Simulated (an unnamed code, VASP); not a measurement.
**Hf2Pd2Se2Br2O3: VASP and the unnamed code over several settings**

```
Hf Pd Se Br O
1.0
     7.58666   -1.70971   -1.17576
     7.58666    1.70971   -1.17576
    -2.02446    0.00000   13.05155
Hf Pd Se Br O
2 2 2 2 3
Direct
  0.94514 0.94514 0.06144
  0.60628 0.60628 0.28309
  0.17920 0.17920 0.50964
  0.32286 0.32286 0.74307
  0.92232 0.92232 0.84566
  0.78991 0.78991 0.58800
  0.58645 0.58645 0.04520
  0.24604 0.24604 0.28651
  0.59701 0.59701 0.42127
  0.38554 0.38554 0.07302
  0.03094 0.03094 0.22169
```

The cell was built by a generator and needn't be a form met in nature.

Single points on this cell with VASP 6.6.1 and the unnamed code. Each row is one pair of runs. Alike in all rows: spin: off; k mesh: 8 × 8 × 2; smearing: fermi-dirac, width 0.05 eV; VASP's potentials, cutoff: VASP PAW PBE potentials, release 64 (Hf_pv, Pd, Se, Br, O), 520 eV.

```tsv
level	unnamed code's potentials, cutoff	gap on the k mesh at the Fermi level (eV), VASP	gap on the k mesh at the Fermi level (eV), the unnamed code	least direct gap on the mesh (eV), VASP	least direct gap on the mesh (eV), the unnamed code	pressure (GPa), VASP	pressure (GPa), the unnamed code
PBE	unnamed-code NC, 1240 eV	0.83	0.83	0.87	0.87	-0.4	0.0
PBE	unnamed-code PAW earlier set, 900 eV	0.83	0.84	0.87	0.88	-0.4	0.0
PBE	PseudoDojo standard (PBE files), 1170 eV	0.83	0.83	0.87	0.87	-0.4	-0.3
PBE	unnamed-code PAW, 420 eV	0.83	0.84	0.87	0.88	-0.4	0.0
PBE	SPMS NC, 1034 eV	0.83	0.82	0.87	0.86	-0.4	-0.2
PBE	JTH PAW, 1380 eV	0.83	0.83	0.87	0.87	-0.4	-0.2
```

Gap on the k mesh at the fermi level (eV): the two programs differ by at most 0.013; least direct gap on the mesh (eV): the two programs differ by at most 0.012; pressure (GPa): the two programs differ by at most 0.38.

Caveats: spin-orbit coupling is left out, which moves the levels of the heavy elements (some rows).

Wall times: PBE single point in the unnamed code (6 runs), 22 s to 3.9 min each on 8 threads. They ran on various Arm Neoverse and Intel Xeon processors. Each time covers all that its run computed. The hosts were shared, and the unnamed code was a development build.
